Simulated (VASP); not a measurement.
Level of theory: r2SCAN meta-GGA, VASP's PBE PAW potentials (set 64) (plane waves; VASP).

A VASP calculation is set up with these files.

### KPOINTS
```
Automatic mesh
0
Gamma
23 23 23
0 0 0
```

### POSCAR
```
O
1
   -1.2316049864     1.2316049864     1.2316049864
    1.2316049864    -1.2316049864     1.2316049864
    1.2316049864     1.2316049864    -1.2316049864
O
1
Direct
  0.0000000000   0.0000000000   0.0000000000
```

File KPOINTS_OPT:
```
k-points along high-symmetry lines
10
Line-mode
Reciprocal
  0.000000   0.000000   0.000000 ! GAMMA
  0.500000  -0.500000   0.500000 ! H

  0.500000  -0.500000   0.500000 ! H
  0.000000   0.000000   0.500000 ! N

  0.000000   0.000000   0.500000 ! N
  0.000000   0.000000   0.000000 ! GAMMA

  0.000000   0.000000   0.000000 ! GAMMA
  0.250000   0.250000   0.250000 ! P

  0.250000   0.250000   0.250000 ! P
  0.500000  -0.500000   0.500000 ! H

  0.250000   0.250000   0.250000 ! P
  0.000000   0.000000   0.500000 ! N
```

INCAR:
```
SYSTEM = O
PREC = Accurate
ENCUT = 520
EDIFF = 1E-7
NELM = 100
ALGO = Normal
LREAL = .FALSE.
LASPH = .TRUE.
ISMEAR = -5
METAGGA = R2SCAN
LMIXTAU = .TRUE.
LWAVE = .FALSE.
LCHARG = .FALSE.
LORBIT = 11
NEDOS = 601
ISIF = 2
```

POTCAR, in this order: O (PBE.64 set). Program: vasp_std.

The run wrote:

File OSZICAR:
```
       N       E                     dE             d eps       ncg     rms          rms(c)
DAV:   1     0.656514480127E+00    0.65651E+00   -0.38579E+03  5824   0.859E+02
DAV:   2    -0.577061416825E+01   -0.64271E+01   -0.60975E+01  6132   0.865E+01
DAV:   3    -0.579062720705E+01   -0.20013E-01   -0.19997E-01  6069   0.513E+00
DAV:   4    -0.579063600022E+01   -0.87932E-05   -0.88204E-05  6146   0.111E-01
DAV:   5    -0.579063600730E+01   -0.70876E-08   -0.68898E-08  5999   0.262E-03    0.947E-01
DAV:   6    -0.291196251142E+01    0.28787E+01   -0.11467E+00  5110   0.103E+01    0.756E-01
DAV:   7    -0.318416968230E+01   -0.27221E+00   -0.12343E-01  5096   0.392E+00    0.253E-01
DAV:   8    -0.319980161004E+01   -0.15632E-01   -0.21049E-02  5159   0.188E+00    0.638E-02
DAV:   9    -0.319162659807E+01    0.81750E-02   -0.17773E-03  5194   0.630E-01    0.650E-02
DAV:  10    -0.319448228170E+01   -0.28557E-02   -0.56916E-04  5348   0.274E-01    0.296E-02
DAV:  11    -0.319478873250E+01   -0.30645E-03   -0.19638E-04  5383   0.154E-01    0.182E-03
DAV:  12    -0.319478717450E+01    0.15580E-05   -0.48685E-06  5684   0.309E-02    0.133E-03
DAV:  13    -0.319478749395E+01   -0.31944E-06   -0.66265E-07  5404   0.955E-03    0.107E-03
DAV:  14    -0.319478845595E+01   -0.96201E-06   -0.36432E-07  5271   0.575E-03    0.195E-04
DAV:  15    -0.319478851007E+01   -0.54116E-07   -0.12628E-08  2772   0.157E-03
   1 F= -.31947885E+01 E0= -.31947885E+01  d E =0.000000E+00
       N       E                     dE             ncg
```

**OUTCAR**
```
------------------------ aborting loop because EDIFF is reached ----------------------------------------
  FORCE on cell =-STRESS in cart. coord.  units (eV):
  Direction    XX          YY          ZZ          XY          YZ          ZX
  --------------------------------------------------------------------------------------
  Total        0.0082508      0.0082508      0.0082508      0.0000000      0.0000000      0.0000000
  in kB        1.7690224      1.7690224      1.7690224      0.0000000      0.0000000      0.0000000
  external PRESSURE =       1.7690224 kB  Pullay stress =       0.0000000 kB
  volume of cell :        7.47
      direct lattice vectors                 reciprocal lattice vectors
    -1.231604986  1.231604986  1.231604986     0.000000000  0.405974323  0.405974323
     1.231604986 -1.231604986  1.231604986     0.405974323  0.000000000  0.405974323
     1.231604986  1.231604986 -1.231604986     0.405974323  0.405974323  0.000000000
 POSITION                                       TOTAL-FORCE (eV/Angst)
 -----------------------------------------------------------------------------------
      0.00000      0.00000      0.00000         0.000000      0.000000      0.000000
 -----------------------------------------------------------------------------------
    total drift:                                0.000000      0.000000      0.000000
  FREE ENERGIE OF THE ION-ELECTRON SYSTEM (eV)
  ---------------------------------------------------
  free  energy   TOTEN  =        -3.1947885101 eV

  energy  without entropy=       -3.1947885101  energy(sigma->0) =       -3.19478851

 total charge

# of ion       s       p       d       tot
------------------------------------------
    1        1.669   2.924   0.000   4.592
```
(Selected blocks of OUTCAR.)

For a metal the tetrahedron method with Blöchl corrections gives inexact stress and forces.

The structure is hypothetical: O was put into the bcc type (Im-3m), whereas real solid oxygen is made of O2 molecules at ordinary pressure. The run has no spin polarization, so a magnetic state, which could lie lower, was not tried. It was relaxed first, which changed the volume by -7 %.
